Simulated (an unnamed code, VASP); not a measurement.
# WS2 (armchair WS2 ribbon N=9 bare edges): VASP beside the unnamed code

One calculation is typed for both programs; each brings its own data sets. How far apart do they land? Of the first pair: The structure shown is the start of the unnamed-code relaxation below; VASP solves that cell, so the two are compared at the walk's first step.

Calculated with the unnamed code; plane waves, with VASP 6.6.1 beside it; PBE.

### 1. Starting point

The cell holds 27 atoms: 9 W and 18 S. Cell: a = 19.720 Å, b = 10.140 Å, c = 5.592 Å, α = 90.0°, β = 90.0°, γ = 90.0°. Vacuum lies along a and b. The structure's axis is c.

### 2. The unnamed code: relaxation, PBE

The unnamed code runs on its default PAW (the set named soft_2) files.

The two programs are compared at the cell with which this relaxation starts, whose forces are those of its first step.

File input.yaml:

```yaml
crystal:
  lattice:
    - [19.72, 0.0, 0.0]
    - [0.0, 10.14, 0.0]
    - [0.0, 0.0, 5.5919894022]
  atoms:
    - { symbol: W, position: [0.190102648, 0.5, 0.031377669], spin: 0.3 }
    - { symbol: W, position: [0.337765577, 0.5, 0.992133789] }
    - { symbol: W, position: [0.5, 0.5, 0.00125937] }
    - { symbol: W, position: [0.662234423, 0.5, 0.992133789] }
    - { symbol: W, position: [0.809897352, 0.5, 0.031377669], spin: 0.3 }
    - { symbol: S, position: [0.171417085, 0.656784568, 0.322925277] }
    - { symbol: S, position: [0.171417085, 0.343215432, 0.322925277] }
    - { symbol: S, position: [0.336230041, 0.651217724, 0.334271396] }
    - { symbol: S, position: [0.336230041, 0.348782276, 0.334271396] }
    - { symbol: S, position: [0.5, 0.655863884, 0.334087884] }
    - { symbol: S, position: [0.5, 0.344136116, 0.334087884] }
    - { symbol: S, position: [0.663769959, 0.651217724, 0.334271396] }
    - { symbol: S, position: [0.663769959, 0.348782276, 0.334271396] }
    - { symbol: S, position: [0.828582915, 0.656784568, 0.322925277] }
    - { symbol: S, position: [0.828582915, 0.343215432, 0.322925277] }
    - { symbol: W, position: [0.252162553, 0.5, 0.51092523] }
    - { symbol: W, position: [0.419457162, 0.5, 0.500420126] }
    - { symbol: W, position: [0.580542838, 0.5, 0.500420126] }
    - { symbol: W, position: [0.747837447, 0.5, 0.51092523] }
    - { symbol: S, position: [0.258757187, 0.661461691, 0.82437079] }
    - { symbol: S, position: [0.258757187, 0.338538309, 0.82437079] }
    - { symbol: S, position: [0.419416518, 0.655394521, 0.833645345] }
    - { symbol: S, position: [0.419416518, 0.344605479, 0.833645345] }
    - { symbol: S, position: [0.580583482, 0.655394521, 0.833645345] }
    - { symbol: S, position: [0.580583482, 0.344605479, 0.833645345] }
    - { symbol: S, position: [0.741242813, 0.661461691, 0.82437079] }
    - { symbol: S, position: [0.741242813, 0.338538309, 0.82437079] }
magnetization:
  spin_polarized: true
kpoints:
  mp_grid: { grid: [1, 1, 11] }
  band_path: { path: ["Γ", Z], npoints: 90 }
scf:
  occupations: { method: fermi_dirac, width: 0.05 }
hamiltonian:
  xc: pbe
relax:
  max_steps: 40
  f_tol: 0.02
output:
  stress: true
```

Launch:

```
$ dft run input.yaml --threads 4 --pin off --max-ram 16384MiB --backend cpu --events-out ev --progress --plain --runs-dir out
```

Numbers of over 12 decimals in the logs are rounded to 6 here.

The program printed:

```text
Warning: output.stress: scf.convergence.dr2_threshold = 1e-7 eV (the SCF's general default) is looser than the 2.7e-9 eV advised for a printed stress (1e-10 eV for each atom of the cell: 27). What an SCF threshold leaves in a stress goes as its square root, and in the free energy as the threshold itself, and one threshold admits the most on a small cell: [figures from the program's tests cut] Every solve of this run  [...]
Engine: dft, aarch64-unknown-linux-gnu
Pseudopotentials: kind: paw
Pseudopotential: W, paw, valence charge 14, recommended cutoff 420 eV (normal), W.paw
Pseudopotential: S, paw, valence charge 6, recommended cutoff 420 eV (normal), S.paw
Functional definition: PBE
  parameter kappa = 0.804
  parameter beta = 0.066725
  exchange = pbe_x(kappa = kappa, mu = beta*pi^2/3)
  correlation = pbe_c(beta = beta)
Crystal: 27 atoms, lattice volume = 1118.179 Å³
Basis set: ecut = 420 eV, 21871 PW (Γ), exchange–correlation on 270×144×80 points (8 copies of the dense FFT grid, shifted against one another)
Bands: 145, of which v1, the nominal top of the filled ones, is band 117 counted from 1 (116 counted from 0)
Symmetry: 4 space group operations
Space group: Pmm2 (ITA 25), of the structure as read, at distance tolerance 1.0e-4 Å
Magnetic group: BNS 25.57 (UNI 155), of the structure as read, at distance tolerance 1.0e-4 Å
k-points: 6 of 11 (time reversal used)
Non-local potential: W, projectors of the file, l = 0: 3, l = 1: 2, l = 2: 2, l = 3: 1
Non-local potential: S, projectors of the file, l = 0: 2, l = 1: 2, l = 2: 2
PAW form: soft (Blöchl's): semilocal exchange-correlation on the pseudo side does not see the compensation charge
PAW one-centre angular grid: W, 590 points (default); XC on 64 Gauss nodes
PAW one-centre angular grid: S, 110 points (default); XC on 64 Gauss nodes
Initial density: superposition of atomic densities (neutral atoms: chi_scale 0, normalization atom)
Starting moments: Σ|m| = 0.6 μB on 2 of 27 sites
Initial wavefunctions: pseudopotential atomic-orbital guess
Functional: x = pbe(κ = 0.804, μ = 0.219515), c = pbe(β = 0.066725)
SCF iter   1: F=—  HF=-109719.880043 eV  |F-HF|=—  |Δ(HF+E_count)|=         —  Δρ=1.78e-2 (↑1.78e-2 ↓1.73e-2)  dr2=1.96e1  dr2_m=1.27e-2  M=0.006 μB ∫|m|=0.475 μB  β_m=0.30  ethr=3.10e-3  ⟨swp⟩=8.3  Hψ=7885  notcnv=0  defer=4
Mixer restart at iter 1: flushing history
preconditioner: auto → Resta (q_TF=auto, 2.102 Å⁻¹)  ε∞=4.0  [insulator: Δε(μ)=0.464 eV  Ē_g=8.144 eV  σ=0.050 eV  W_gap=0.98  n_scr=168 (ndim 8)  ℏωp=14.1 eV  f_vac=0.477  D(μ)=0.13/eV (n_scr^D=0)  ε∞_Penn≈4.0  vacuum switching on, ρ_ref=4.8e-3 e/Å³]
spin=Collinear: Resta preconditioning applied to the charge; magnetization (m = ρ↑ − ρ↓) channel mixes plain (no charge-response kernel on spin).
SCF iter   2: F=—  HF=-109716.026932 eV  |F-HF|=—  |Δ(HF+E_count)|=    3.85e0  Δρ=1.06e-2 (↑1.06e-2 ↓1.05e-2)  dr2=6.74e0  dr2_m=6.77e-3  M=0.006 μB ∫|m|=0.442 μB  β_m=0.46  ethr=3.10e-3  ⟨swp⟩=3.0  Hψ=2792  notcnv=0  defer=182
SCF iter   3: F=—  HF=-109714.394187 eV  |F-HF|=—  |Δ(HF+E_count)|=    1.63e0  Δρ=4.48e-3 (↑4.30e-3 ↓4.48e-3)  dr2=9.85e-1  dr2_m=1.66e-3  M=0.020 μB ∫|m|=0.345 μB  β_m=0.53  ethr=2.88e-3  ⟨swp⟩=2.9  Hψ=2697  notcnv=0  defer=182
SCF iter   4: F=—  HF=-109714.450523 eV  |F-HF|=—  |Δ(HF+E_count)|=   5.63e-2  Δρ=1.98e-3 (↑1.98e-3 ↓1.88e-3)  dr2=3.75e-1  dr2_m=7.82e-4  M=0.006 μB ∫|m|=0.273 μB  β_m=0.51  ethr=4.21e-4  ⟨swp⟩=3.1  Hψ=2888  notcnv=0  defer=182
SCF iter   5: F=—  HF=-109714.423166 eV  |F-HF|=—  |Δ(HF+E_count)|=   2.74e-2  Δρ=7.91e-4 (↑7.46e-4 ↓7.91e-4)  dr2=3.92e-2  dr2_m=4.15e-4  M=0.008 μB ∫|m|=0.217 μB  β_m=0.59  ethr=1.60e-4  ⟨swp⟩=2.1  Hψ=2425  notcnv=0  defer=182
SCF iter   6: F=—  HF=-109714.427014 eV  |F-HF|=—  |Δ(HF+E_count)|=         —  Δρ=3.89e-4 (↑3.89e-4 ↓3.67e-4)  dr2=1.12e-2  dr2_m=5.89e-4  M=0.002 μB ∫|m|=0.115 μB  β_m=0.59  ethr=1.68e-5  ⟨swp⟩=2.0  Hψ=2631  notcnv=0  defer=182
[...]
atom  19  W      0.00022624    -0.00000000    -0.01183243
  atom  20  S      0.00291222    -0.00555040     0.00174726
  atom  21  S      0.00291222     0.00555040     0.00174726
  atom  22  S      0.00232700     0.00136629    -0.00038602
  atom  23  S      0.00232700    -0.00136629    -0.00038602
  atom  24  S     -0.00232700     0.00136629    -0.00038602
  atom  25  S     -0.00232700    -0.00136629    -0.00038602
  atom  26  S     -0.00291222    -0.00555040     0.00174726
  atom  27  S     -0.00291222     0.00555040     0.00174726
  max |Σ_I F_I| component: 3.69e-5 eV/Å
--- Stress (GPa, compression-positive) ---
        0.001377      -0.000000       0.000000
       -0.000000       0.038100      -0.000000
        0.000000      -0.000000      -1.534519
  P = ⅓ Tr σ = -0.4983 GPa (-4.983 kbar)
--- Band table (eV; the first three rows and the last of 12) ---
  k-point 0 ↑: bands = [... 113 lower, 1.1671, 1.4590, 1.6185, 1.8297, 2.2384, 2.3041, 2.4831, 2.4873, ... 24 higher]
  k-point 1 ↑: bands = [... 113 lower, 1.1811, 1.4376, 1.6352, 1.8197, 2.2781, 2.3391, 2.4832, 2.4838, ... 24 higher]
  k-point 2 ↑: bands = [... 113 lower, 1.2116, 1.3663, 1.6580, 1.7831, 2.4093, 2.4601, 2.4741, 2.4840, ... 24 higher]
  k-point 5 ↓: bands = [... 113 lower, 1.2549, 1.2573, 1.6816, 1.7055, 2.4611, 2.4670, 2.8216, 2.8403, ... 24 higher]
--- Relaxed structure (5 steps of the walk, 5 accepted, 0 SCFs on fresh bases) ---
  F+E_penalty+E_count = -109714.47899876 eV   max|allowed force component| = 1.183e-2 eV/Å
  atoms:
    - { symbol: W, position: [0.192043, 0.5, 0.035944] }
    - { symbol: W, position: [0.338379, 0.5, 0.992310] }
    - { symbol: W, position: [0.500000, 0.5, 0.00231438] }
    - { symbol: W, position: [0.661621, 0.5, 0.992310] }
    - { symbol: W, position: [0.807957, 0.5, 0.035944] }
    - { symbol: S, position: [0.173748, 0.656712, 0.321809] }
    - { symbol: S, position: [0.173748, 0.343288, 0.321809] }
    - { symbol: S, position: [0.336955, 0.650237, 0.333464] }
    - { symbol: S, position: [0.336955, 0.349763, 0.333464] }
    - { symbol: S, position: [0.500000, 0.655037, 0.333700] }
    - { symbol: S, position: [0.500000, 0.344963, 0.333700] }
    - { symbol: S, position: [0.663045, 0.650237, 0.333464] }
    - { symbol: S, position: [0.663045, 0.349763, 0.333464] }
    - { symbol: S, position: [0.826252, 0.656712, 0.321809] }
    - { symbol: S, position: [0.826252, 0.343288, 0.321809] }
    - { symbol: W, position: [0.253310, 0.5, 0.512159] }
    - { symbol: W, position: [0.419846, 0.5, 0.501393] }
    - { symbol: W, position: [0.580154, 0.5, 0.501393] }
    - { symbol: W, position: [0.746690, 0.5, 0.512159] }
    - { symbol: S, position: [0.259454, 0.660684, 0.823286] }
    - { symbol: S, position: [0.259454, 0.339316, 0.823286] }
    - { symbol: S, position: [0.419798, 0.654593, 0.833109] }
    - { symbol: S, position: [0.419798, 0.345407, 0.833109] }
    - { symbol: S, position: [0.580202, 0.654593, 0.833109] }
    - { symbol: S, position: [0.580202, 0.345407, 0.833109] }
    - { symbol: S, position: [0.740546, 0.660684, 0.823286] }
    - { symbol: S, position: [0.740546, 0.339316, 0.823286] }
```

It took 16 min on 4 threads of Arm Neoverse V2, shared host; peak memory 13 GiB.

[end of part 1 of 3]

[Lines on the potential files, build, host, timing and source positions are cut from VASP's logs without a mark.]

[Logs are printed without paths, hosts, clocks, repeated set-up lines and the standing remarks that a program may print on its own settings, such as how far it seeks lower states.]

[Hosts, paths, dates, database ids (printed as entryN), source tags and the programs' standing remarks are cut or masked in the printed files.]

[VASP runs that did not converge can be left out without a line of their own.]
